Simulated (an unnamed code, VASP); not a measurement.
**Two plane-wave programs on Nb2NF2**

```
Nb N F
1.0
     2.95143    0.00000    0.00000
    -1.47572    2.55602    0.00000
     0.00000    0.00000   35.06824
Nb N F
2 1 2
Cartesian
  0.0000 1.7040 18.3431
  1.4757 0.8520 15.6569
  0.0000 0.0000 17.0000
  0.0000 0.0000 19.8087
  0.0000 0.0000 14.1913
```

The cell was built by a generator and needn't be a form met in nature.

Alike in both runs: functional PBE; dispersion D3(BJ); k mesh 15 × 15 × 1; occupations gaussian, width 0.1 eV; no spin polarisation.

The unnamed code relaxed the structure, and its values are those at the end. VASP's run is a single point on that final structure, the one shown.

```csv
,VASP,unnamed code
version,VASP 6.6.1,unnamed code
potentials or method,"VASP PAW PBE potentials, release 64 (Nb_sv, N, F)","scalar-relativistic, plane waves, PAW"
plane-wave cutoff (eV),520,420
valence electrons in the cell,45,45
```

|  | VASP | unnamed code | unnamed code less VASP |
| --- | --- | --- | --- |
| gap on the k mesh at the Fermi level (eV) | none | none | - |
| rms of the force components (eV/Å) | 0.015 | 0.001 | -0.0140 |

A gap of «none» marks a metal or a gap that the smearing closes. The unnamed code warned: «slab_cell_height_set».

Caveats: an odd number of electrons without spin polarisation forces a metal; a magnetic or distorted state may lie lower.
